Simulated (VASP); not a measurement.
All values below come from PBE GGA, VASP's PBE PAW potentials (set 64) (plane waves; VASP).

VASP input:

### INCAR
```
SYSTEM = Pd, (111) planes slid
PREC = Normal
ENCUT = 400
EDIFF = 1E-6
NELM = 100
ALGO = Normal
LREAL = Auto
LASPH = .TRUE.
ISMEAR = 1
SIGMA = 0.1
GGA = PE
LMAXMIX = 4
LWAVE = .FALSE.
LCHARG = .FALSE.
NELMIN = 4
SYMPREC = 1E-4
LVHAR = .TRUE.
LORBIT = 11
```

KPOINTS:
```
K-points
0
G
  14 14 2
0 0 0
```

POSCAR:
```
Pd, (111) planes slid
1.0
  2.7506450000   0.0000000000   0.0000000000
 -1.3753230000   2.3821290000   0.0000000000
 -0.8595770000  -0.4962770000  20.2130330000
Pd
9
direct
  0.0000420000   0.0000210000   0.0001000000
  0.7130050000   0.3565020000   0.1112110000
  0.4259680000   0.7129840000   0.2223220000
  0.1389310000   0.0694650000   0.3334330000
  0.8518940000   0.4259470000   0.4445440000
  0.5648560000   0.7824280000   0.5556560000
  0.2778190000   0.1389100000   0.6667670000
  0.9907820000   0.4953910000   0.7778780000
  0.7037450000   0.8518730000   0.8889890000
```

POTCAR, in this order: Pd (PBE.64 set). Program: vasp_std. Read from the step before: WAVECAR.

Output of the run:

**OSZICAR**
```
       N       E                     dE             d eps       ncg     rms          rms(c)
DAV:   1    -0.463025684530E+02   -0.46303E+02   -0.35972E-02 15158   0.856E-01    0.123E+00
DAV:   2    -0.484032260238E+02   -0.21007E+01   -0.10309E+01 17740   0.190E+01    0.112E+01
DAV:   3    -0.465294363367E+02    0.18738E+01   -0.35934E+00 15972   0.151E+01    0.530E+00
DAV:   4    -0.463081964710E+02    0.22124E+00   -0.56133E-01 13326   0.469E+00    0.148E+00
DAV:   5    -0.462970397718E+02    0.11157E-01   -0.39936E-02 13030   0.127E+00    0.764E-01
DAV:   6    -0.462948883711E+02    0.21514E-02   -0.36370E-02 13180   0.863E-01    0.459E-01
DAV:   7    -0.462939764679E+02    0.91190E-03   -0.85137E-03 13032   0.481E-01    0.135E-01
DAV:   8    -0.462939817220E+02   -0.52542E-05   -0.25565E-04 13206   0.110E-01    0.151E-01
DAV:   9    -0.462939263433E+02    0.55379E-04   -0.41438E-05 12876   0.349E-02    0.114E-01
DAV:  10    -0.462938741799E+02    0.52163E-04   -0.77139E-05 10674   0.387E-02    0.580E-02
DAV:  11    -0.462938565557E+02    0.17624E-04   -0.92340E-05 13112   0.419E-02    0.543E-03
DAV:  12    -0.462938569740E+02   -0.41823E-06   -0.35935E-06  8380   0.120E-02
   1 F= -.46293857E+02 E0= -.46292322E+02  d E =-.460481E-02
```

OUTCAR:
```
------------------------ aborting loop because EDIFF is reached ----------------------------------------
  FORCE on cell =-STRESS in cart. coord.  units (eV):
  Direction    XX          YY          ZZ          XY          YZ          ZX
  --------------------------------------------------------------------------------------
  Total        5.6247538      5.3819368     11.0950682      0.2102869      0.8458345      1.4650285
  in kB       68.0428974     65.1055293    134.2175331      2.5438498     10.2320976     17.7225151
  external PRESSURE =      89.1219866 kB  Pullay stress =       0.0000000 kB
  volume of cell :      132.44
      direct lattice vectors                 reciprocal lattice vectors
     2.750645000  0.000000000  0.000000000     0.363551094  0.209896350  0.020613774
    -1.375323000  2.382129000  0.000000000     0.000000000  0.419792547  0.010306884
    -0.859577000 -0.496277000 20.213033000     0.000000000  0.000000000  0.049473031
 POSITION                                       TOTAL-FORCE (eV/Angst)
 -----------------------------------------------------------------------------------
      0.00000      0.00000      0.00202         0.638922      0.368882      2.279634
      1.37532      0.79404      2.24791        -0.014313     -0.008264      0.016768
      0.00000      1.58809      4.49380         0.007083      0.004089      0.027522
      0.00000     -0.00000      6.73969         0.008586      0.004957      0.004370
      1.37532      0.79404      8.98558        -0.000000      0.000000      0.000000
     -0.00000      1.58809     11.23149        -0.008586     -0.004957     -0.004370
     -0.00000      0.00000     13.47738        -0.007083     -0.004089     -0.027522
      1.37532      0.79404     15.72327         0.014313      0.008264     -0.016768
     -0.00000      1.58809     17.96916        -0.638922     -0.368882     -2.279634
 -----------------------------------------------------------------------------------
    total drift:                               -0.001304     -0.000776      0.002663
  FREE ENERGIE OF THE ION-ELECTRON SYSTEM (eV)
  ---------------------------------------------------
  free  energy   TOTEN  =       -46.2938569740 eV

  energy  without entropy=      -46.2892521633  energy(sigma->0) =      -46.29232204

 total charge

# of ion       s       p       d       tot
------------------------------------------
    1        0.513   0.495   8.516   9.525
    2        0.491   0.477   8.487   9.455
    3        0.491   0.479   8.476   9.446
    4        0.491   0.479   8.477   9.447
    5        0.491   0.478   8.478   9.447
    6        0.491   0.479   8.477   9.447
    7        0.491   0.479   8.476   9.446
    8        0.491   0.477   8.487   9.455
    9        0.513   0.495   8.516   9.525
--------------------------------------------------
tot          4.463   4.339  76.390  85.192
```
(Selected blocks of OUTCAR.)

The cell is a supercell, built from Pd (fcc).
